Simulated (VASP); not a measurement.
Output of a VASP run:

### OUTCAR
```
 ion  position               nearest neighbor table
   1  0.000  0.000  0.000-   2 2.57   2 2.57   2 2.57   2 2.57
   2  0.250  0.250  0.250-   1 2.57   1 2.57   1 2.57   1 2.57
  LATTYP: Found a face centered cubic cell.
 ALAT       =     5.9316080000
 Subroutine PRICEL returns:
 Original cell was already a primitive cell.
 Subroutine GETGRP returns: Found 24 space group operations
The static configuration has the point symmetry T_d .
The dynamic configuration has the point symmetry T_d .
 Subroutine INISYM returns: Found 24 space group operations
 Subroutine IBZKPT returns following result:
 Found     20 irreducible k-points:

 Following reciprocal coordinates:
            Coordinates               Weight
  0.000000  0.000000  0.000000      1.000000
  0.142857  0.000000  0.000000      8.000000
  0.285714  0.000000  0.000000      8.000000
  0.428571  0.000000  0.000000      8.000000
  0.142857  0.142857  0.000000      6.000000
  0.285714  0.142857  0.000000     24.000000
  0.428571  0.142857  0.000000     24.000000
 -0.428571  0.142857  0.000000     24.000000
 -0.285714  0.142857  0.000000     24.000000
 -0.142857  0.142857  0.000000     12.000000
  0.285714  0.285714  0.000000      6.000000
  0.428571  0.285714  0.000000     24.000000
 -0.428571  0.285714  0.000000     24.000000
 -0.285714  0.285714  0.000000     12.000000
  0.428571  0.428571  0.000000      6.000000
 -0.428571  0.428571  0.000000     12.000000
  0.428571  0.285714  0.142857     24.000000
 -0.428571  0.285714  0.142857     48.000000
 -0.428571  0.428571  0.142857     24.000000
 -0.285714  0.428571  0.142857     24.000000
   k-points           NKPTS =     20   k-points in BZ     NKDIM =     20   number of bands    NBANDS=     13
   number of dos      NEDOS =    301   number of ions     NIONS =      2
   total plane-waves  NPLWV =  13824
   dimension x,y,z NGX =    24 NGY =   24 NGZ =   24
   dimension x,y,z NGXF=    48 NGYF=   48 NGZF=   48
   ions per type =               1   1
   PREC   = accura    normal or accurate (medium, high low for compatibility)
   ISTART =      0    job   : 0-new  1-cont  2-samecut
   ICHARG =      2    charge: 1-file 2-atom 10-const
   ISPIN  =      1    spin polarized calculation?
   LNONCOLLINEAR =      F non collinear calculations
   LSORBIT =      F    spin-orbit coupling
   INIWAV =      1    electr: 0-lowe 1-rand  2-diag
   ENCUT  =  300.0 eV  22.05 Ry    4.70 a.u.   5.92  5.92  5.92*2*pi/ulx,y,z
   NELM   =    100;   NELMIN=  2; NELMDL= -5     # of ELM steps
   EDIFF  = 0.1E-05   stopping-criterion for ELM
   LREAL  =      F    real-space projection
   NLSPLINE    = F    spline interpolate recip. space projectors
   LMAXMIX     =    6 max onsite mixed and CHGCAR
   VOSKOWN=      0    Vosko Wilk Nusair interpolation
   EDIFFG = 0.1E-04   stopping-criterion for IOM
   NSW    =      0    number of steps for IOM
   NBLOCK =      1;   KBLOCK =      1    inner block; outer block
   IBRION =     -1    ionic relax: 0-MD 1-quasi-New 2-CG
   NFREE  =      0    steps in history (QN), initial steepest desc. (CG)
   ISIF   =      2    stress and relaxation
   ISYM   =      2    0-nonsym 1-usesym 2-fastsym
   TEIN   =    0.0    initial temperature
   TEBEG  =    0.0;   TEEND  =   0.0 temperature during run
   SMASS  =  -3.00    Nose mass-parameter (am)
   PSTRESS=    0.0 pullay stress
   NELECT =      18.0000    total number of electrons
   EFERMI =   0.00;   METHOD = LEGACY
   ISMEAR =    -1;   SIGMA  =   0.10  broadening in eV -4-tet -1-fermi 0-gaus
   IALGO  =     38    algorithm
   LDIAG  =      T    sub-space diagonalisation (order eigenvalues)
   IMIX   =      4    mixing-type and parameters
     AMIX     =   0.40;   BMIX     =  1.00
     AMIX_MAG =   1.60;   BMIX_MAG =  1.00
     AMIN     =   0.10
   GGA     = PE    functional components
   VOSKOWN =     0    Vosko Wilk Nusair interpolation
   LHFCALC =     F    Hartree Fock is set to
   LHFONE  =     F    Hartree Fock one center treatment
...
```

**OSZICAR**
```
       N       E                     dE             d eps       ncg     rms          rms(c)
DAV:   1     0.764720881228E+02    0.76472E+02   -0.65554E+03   552   0.784E+02
DAV:   2    -0.213126422959E+01   -0.78603E+02   -0.75550E+02   635   0.235E+02
DAV:   3    -0.496697650650E+01   -0.28357E+01   -0.28255E+01   570   0.450E+01
DAV:   4    -0.498875215680E+01   -0.21776E-01   -0.21770E-01   630   0.403E+00
DAV:   5    -0.498905831605E+01   -0.30616E-03   -0.30616E-03   595   0.458E-01    0.102E+01
DAV:   6    -0.454892144031E+01    0.44014E+00   -0.92288E-01   765   0.147E+01    0.781E+00
DAV:   7    -0.454074704879E+01    0.81744E-02   -0.17829E-01   535   0.342E+00    0.360E+00
DAV:   8    -0.453856602621E+01    0.21810E-02   -0.20315E-02   570   0.207E+00    0.295E-01
DAV:   9    -0.453820736651E+01    0.35866E-03   -0.30697E-03   595   0.931E-01    0.107E-01
DAV:  10    -0.453822635308E+01   -0.18987E-04   -0.27082E-04   550   0.213E-01    0.709E-02
DAV:  11    -0.453823107399E+01   -0.47209E-05   -0.22938E-05   590   0.389E-02    0.745E-02
DAV:  12    -0.453823062483E+01    0.44916E-06   -0.16819E-06   433   0.100E-02
   1 F= -.45382306E+01 E0= -.45370031E+01  d E =-.245509E-02
```

**OUTCAR**
```
------------------------ aborting loop because EDIFF is reached ----------------------------------------
  FORCE on cell =-STRESS in cart. coord.  units (eV):
  Direction    XX          YY          ZZ          XY          YZ          ZX
  --------------------------------------------------------------------------------------
  Total        0.5012285      0.5012285      0.5012285      0.0000000      0.0000000     -0.0000000
  in kB       15.3917852     15.3917852     15.3917852      0.0000000      0.0000000     -0.0000000
  external PRESSURE =      15.3917852 kB  Pullay stress =       0.0000000 kB
  volume of cell :       52.17
      direct lattice vectors                 reciprocal lattice vectors
     0.000000000  2.965804000  2.965804000    -0.168588349  0.168588349  0.168588349
     2.965804000  0.000000000  2.965804000     0.168588349 -0.168588349  0.168588349
     2.965804000  2.965804000  0.000000000     0.168588349  0.168588349 -0.168588349
  FREE ENERGIE OF THE ION-ELECTRON SYSTEM (eV)
  ---------------------------------------------------
  free  energy   TOTEN  =        -4.5382306248 eV

  energy  without entropy=       -4.5357755345  energy(sigma->0) =       -4.53700308
```
(Selected blocks of OUTCAR.)

### POSCAR
```
HgS
1
    0.0000000000     2.9658040000     2.9658040000
    2.9658040000     0.0000000000     2.9658040000
    2.9658040000     2.9658040000     0.0000000000
Hg S
1 1
Direct
  0.0000000000   0.0000000000   0.0000000000
  0.2500000000   0.2500000000   0.2500000000
```

Task: Write an INCAR and KPOINTS that could have produced this output.

Result: Several could match; the one computed here: the input of the run itself, PBE GGA, plane waves, VASP's PBE PAW potentials (set 64).

KPOINTS:
```
Automatic mesh
0
Gamma
7 7 7
0 0 0
```

### INCAR
```
SYSTEM = HgS
PREC = Accurate; ENCUT = 300; LREAL = .FALSE.
LASPH = .TRUE.
EDIFF = 1E-6; NELM = 100; ALGO = Normal
LMAXMIX = 6
ISMEAR = -1; SIGMA = 0.1
GGA = PE
ISIF = 2
LWAVE = .FALSE.; LCHARG = .FALSE.
```

POTCAR, in this order: Hg S (PBE.64 set). Program: vasp_std.

The structure comes from a computed database's HgS entry; how it stands against other phases isn't given here. The cell was not relaxed at this level. The run is one of a series of settings (KPOINTS 7×7×7 Γ-centred mesh against the base run), some of them coarse on purpose.
